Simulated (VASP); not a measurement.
A 63-atom supercell of C (diamond) holds Sn on the C site with a neighbouring C vacancy in charge state +0. It is relaxed twice: without spin polarisation (0 μB, with levels at the Fermi energy partly filled by the smearing, so not a true open-shell singlet), and spin-polarised with the total moment held at 2 μB. The numbers are results of PBE GGA, VASP's PBE PAW potentials (set 64) (plane waves; VASP 6.6.1), not measurements. Numerical set-up: PREC = Normal, LREAL = Auto, ISYM = 0, EDIFF = 1E-5, 400 eV cut-off, 1×1×1 Γ-centred mesh, Gaussian smearing of 0.050 eV, potentials C Sn.

The supercell is sampled at Γ alone, which is coarse: total energies, pressure and levels can be off, energies of defects by several tenths of an eV.

Q: Which spin state lies lower, and by how much?

A: The state with 2 μB lies lower, by 0.22 eV.

The cell is a supercell with a defect, built from C (diamond).
